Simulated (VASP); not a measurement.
OSZICAR of a VASP run on Na₃₁Cl₃₁:

File OSZICAR:
```
       N       E                     dE             d eps       ncg     rms          rms(c)
DAV:   1     0.578439405700E+04    0.57844E+04   -0.19579E+05  1172   0.152E+03
DAV:   2     0.794390655227E+03   -0.49900E+04   -0.48360E+04  1212   0.436E+02
DAV:   3    -0.121037966513E+03   -0.91543E+03   -0.89506E+03  1222   0.199E+02
DAV:   4    -0.207386121822E+03   -0.86348E+02   -0.85446E+02  1264   0.543E+01
DAV:   5    -0.210393568276E+03   -0.30074E+01   -0.29917E+01  1304   0.111E+01    0.132E+01
RMM:   6    -0.204549574234E+03    0.58440E+01   -0.10309E+01  1154   0.454E+00    0.879E+00
RMM:   7    -0.204184410453E+03    0.36516E+00   -0.73300E+00  1218   0.338E+00    0.702E+00
RMM:   8    -0.204399517071E+03   -0.21511E+00   -0.14722E+00  1370   0.203E+00    0.513E+00
RMM:   9    -0.204545964727E+03   -0.14645E+00   -0.93073E-01  1086   0.152E+00    0.333E+00
RMM:  10    -0.204458731930E+03    0.87233E-01   -0.15703E-01  1163   0.764E-01    0.174E+00
RMM:  11    -0.204469655334E+03   -0.10923E-01   -0.98434E-02  1122   0.481E-01    0.105E+00
RMM:  12    -0.204472661689E+03   -0.30064E-02   -0.24354E-02  1461   0.272E-01    0.477E-01
RMM:  13    -0.204481895692E+03   -0.92340E-02   -0.87303E-03  1261   0.137E-01    0.372E-01
RMM:  14    -0.204491011604E+03   -0.91159E-02   -0.64003E-03  1146   0.114E-01    0.221E-01
RMM:  15    -0.204497054265E+03   -0.60427E-02   -0.37672E-03  1150   0.864E-02    0.128E-01
RMM:  16    -0.204498836282E+03   -0.17820E-02   -0.21812E-03  1133   0.571E-02    0.126E-01
RMM:  17    -0.204498763776E+03    0.72505E-04   -0.18263E-04  1033   0.257E-02    0.529E-02
RMM:  18    -0.204498759830E+03    0.39461E-05   -0.12074E-04  1041   0.176E-02    0.491E-02
RMM:  19    -0.204498759156E+03    0.67399E-06   -0.15268E-04  1101   0.171E-02    0.417E-02
RMM:  20    -0.204498757727E+03    0.14290E-05   -0.38931E-05   878   0.108E-02
   1 F= -.20449876E+03 E0= -.20447644E+03  d E =-.204499E+03  mag=     2.0000
       N       E                     dE             d eps       ncg     rms          rms(c)
DAV:   1    -0.204504726470E+03   -0.59673E-02   -0.14821E+00  1160   0.194E+00    0.345E-01
RMM:   2    -0.204508152723E+03   -0.34263E-02   -0.37459E-02  1374   0.414E-01    0.111E-01
RMM:   3    -0.204508691438E+03   -0.53871E-03   -0.60572E-03  1216   0.174E-01    0.114E-01
RMM:   4    -0.204508779523E+03   -0.88086E-04   -0.13685E-03  1450   0.785E-02    0.923E-02
RMM:   5    -0.204508743311E+03    0.36213E-04   -0.56574E-05   826   0.158E-02    0.812E-02
RMM:   6    -0.204508689082E+03    0.54229E-04   -0.14830E-04   849   0.158E-02    0.510E-02
RMM:   7    -0.204508690500E+03   -0.14173E-05   -0.20817E-04   955   0.166E-02    0.243E-02
RMM:   8    -0.204508690219E+03    0.28079E-06   -0.14085E-05   728   0.871E-03
   2 F= -.20450869E+03 E0= -.20448635E+03  d E =-.993249E-02  mag=     2.0000
       N       E                     dE             d eps       ncg     rms          rms(c)
DAV:   1    -0.204497787583E+03    0.10903E-01   -0.13361E+01  1160   0.584E+00    0.105E+00
RMM:   2    -0.204525119731E+03   -0.27332E-01   -0.30281E-01  1329   0.123E+00    0.221E-01
RMM:   3    -0.204532304630E+03   -0.71849E-02   -0.75340E-02  1270   0.588E-01    0.437E-01
RMM:   4    -0.204533165459E+03   -0.86083E-03   -0.14288E-02  1416   0.245E-01    0.332E-01
RMM:   5    -0.204532888160E+03    0.27730E-03   -0.53246E-04  1126   0.470E-02    0.292E-01
RMM:   6    -0.204532410056E+03    0.47810E-03   -0.69093E-04   952   0.366E-02    0.217E-01
RMM:   7    -0.204532295544E+03    0.11451E-03   -0.35575E-03  1286   0.612E-02    0.856E-02
RMM:   8    -0.204532308743E+03   -0.13199E-04   -0.12110E-04  1193   0.251E-02    0.640E-02
RMM:   9    -0.204532241868E+03    0.66875E-04   -0.90876E-05   852   0.125E-02    0.399E-02
RMM:  10    -0.204532260218E+03   -0.18350E-04   -0.55983E-04  1203   0.233E-02    0.314E-02
RMM:  11    -0.204532228185E+03    0.32033E-04   -0.72246E-05   918   0.112E-02    0.204E-02
RMM:  12    -0.204532226285E+03    0.19003E-05   -0.30164E-05   748   0.651E-03
   3 F= -.20453223E+03 E0= -.20450989E+03  d E =-.334686E-01  mag=     2.0000
       N       E                     dE             d eps       ncg     rms          rms(c)
DAV:   1    -0.204409735317E+03    0.12249E+00   -0.53511E+01  1152   0.114E+01    0.220E+00
RMM:   2    -0.204521810984E+03   -0.11208E+00   -0.12424E+00  1312   0.251E+00    0.422E-01
RMM:   3    -0.204552112549E+03   -0.30302E-01   -0.31759E-01  1299   0.123E+00    0.843E-01
RMM:   4    -0.204554393871E+03   -0.22813E-02   -0.47492E-02  1383   0.456E-01    0.637E-01
RMM:   5    -0.204553704716E+03    0.68916E-03   -0.27019E-03  1235   0.106E-01    0.577E-01
RMM:   6    -0.204551597501E+03    0.21072E-02   -0.38994E-03   973   0.829E-02    0.389E-01
RMM:   7    -0.204551691439E+03   -0.93938E-04   -0.13176E-02  1305   0.120E-01    0.145E-01
RMM:   8    -0.204551528151E+03    0.16329E-03   -0.35177E-04  1123   0.457E-02    0.126E-01
RMM:   9    -0.204551254868E+03    0.27328E-03   -0.77026E-04  1039   0.310E-02    0.736E-02
RMM:  10    -0.204551277316E+03   -0.22448E-04   -0.10750E-03  1258   0.385E-02    0.488E-02
RMM:  11    -0.204551229508E+03    0.47808E-04   -0.15932E-04   927   0.166E-02    0.421E-02
RMM:  12    -0.204551229907E+03   -0.39864E-06   -0.38934E-05   918   0.882E-03
   4 F= -.20455123E+03 E0= -.20452931E+03  d E =-.524722E-01  mag=     2.0000
       N       E                     dE             d eps       ncg     rms          rms(c)
DAV:   1    -0.204550295752E+03    0.93376E-03   -0.11750E+00  1160   0.190E+00    0.401E-01
RMM:   2    -0.204553221180E+03   -0.29254E-02   -0.32955E-02  1302   0.430E-01    0.711E-02
RMM:   3    -0.204553934628E+03   -0.71345E-03   -0.75732E-03  1287   0.200E-01    0.157E-01
RMM:   4    -0.204553951289E+03   -0.16661E-04   -0.92324E-04  1377   0.762E-02    0.118E-01
RMM:   5    -0.204553926425E+03    0.24865E-04   -0.48183E-05   844   0.158E-02    0.108E-01
RMM:   6    -0.204553858402E+03    0.68023E-04   -0.10128E-04   899   0.141E-02    0.755E-02
RMM:   7    -0.204553862888E+03   -0.44862E-05   -0.53260E-04  1170   0.237E-02    0.257E-02
RMM:   8    -0.204553852151E+03    0.10737E-04   -0.14773E-05   682   0.924E-03    0.224E-02
RMM:   9    -0.204553841786E+03    0.10365E-04   -0.69827E-05   996   0.883E-03    0.101E-02
RMM:  10    -0.204553841885E+03   -0.99491E-07   -0.70118E-06   517   0.472E-03
   5 F= -.20455384E+03 E0= -.20453201E+03  d E =-.261198E-02  mag=     2.0000
       N       E                     dE             d eps       ncg     rms          rms(c)
DAV:   1    -0.204551973965E+03    0.18678E-02   -0.11605E+00  1128   0.189E+00    0.401E-01
RMM:   2    -0.204554838678E+03   -0.28647E-02   -0.32240E-02  1300   0.428E-01    0.681E-02
RMM:   3    -0.204555554768E+03   -0.71609E-03   -0.76237E-03  1291   0.201E-01    0.156E-01
RMM:   4    -0.204555561609E+03   -0.68402E-05   -0.85006E-04  1372   0.750E-02    0.115E-01
RMM:   5    -0.204555538025E+03    0.23584E-04   -0.48671E-05   843   0.158E-02    0.104E-01
RMM:   6    -0.204555465735E+03    0.72290E-04   -0.12993E-04   889   0.153E-02    0.670E-02
RMM:   7    -0.204555475464E+03   -0.97295E-05   -0.45275E-04  1147   0.222E-02    0.242E-02
RMM:   8    -0.204555465630E+03    0.98343E-05   -0.13334E-05   664   0.876E-03
   6 F= -.20455547E+03 E0= -.20453372E+03  d E =-.423572E-02  mag=     2.0000
       N       E                     dE             d eps       ncg     rms          rms(c)
DAV:   1    -0.204541743814E+03    0.13732E-01   -0.46620E+00  1110   0.380E+00    0.796E-01
RMM:   2    -0.204553453267E+03   -0.11709E-01   -0.13157E-01  1301   0.864E-01    0.136E-01
RMM:   3    -0.204556332721E+03   -0.28795E-02   -0.30680E-02  1293   0.405E-01    0.322E-01
RMM:   4    -0.204556362466E+03   -0.29746E-04   -0.34800E-03  1383   0.152E-01    0.240E-01
RMM:   5    -0.204556256859E+03    0.10561E-03   -0.19350E-04  1153   0.319E-02    0.217E-01
RMM:   6    -0.204555940087E+03    0.31677E-03   -0.73745E-04   911   0.339E-02    0.128E-01
RMM:   7    -0.204556019876E+03   -0.79789E-04   -0.16608E-03  1199   0.438E-02    0.523E-02
RMM:   8    -0.204555984621E+03    0.35255E-04   -0.40947E-05   950   0.165E-02    0.469E-02
RMM:   9    -0.204555926980E+03    0.57641E-04   -0.30093E-04  1106   0.170E-02    0.187E-02
RMM:  10    -0.204555928419E+03   -0.14385E-05   -0.44061E-05   983   0.102E-02
   7 F= -.20455593E+03 E0= -.20453440E+03  d E =-.469851E-02  mag=     2.0000
```

Which electronic solver shows in the log?

It is blocked Davidson (ALGO = Normal, or the opening steps of other solvers) and then RMM-DIIS (ALGO = Fast or VeryFast). The INCAR had ALGO = Fast.

How was spin treated?

Collinear spin (ISPIN = 2): the summary line carries one mag value, 2.00 μB in the cell.

Can the final energy be trusted as converged?

The run converged. It stopped with EDIFF = 1E-5, NELM = 100, NSW = 60 and EDIFFG = -0.03 after 7 ionic steps (PBE GGA, plane waves, VASP's PBE PAW potentials (set 64)). The supercell is sampled at Γ alone, which is coarse: total energies, pressure and levels can be off, energies of defects by several tenths of an eV.

The cell is a supercell with a defect, built from NaCl (rock salt): vac_Na-vac_Cl. The total moment is imposed (NUPDOWN), so this need not be the lowest spin state.
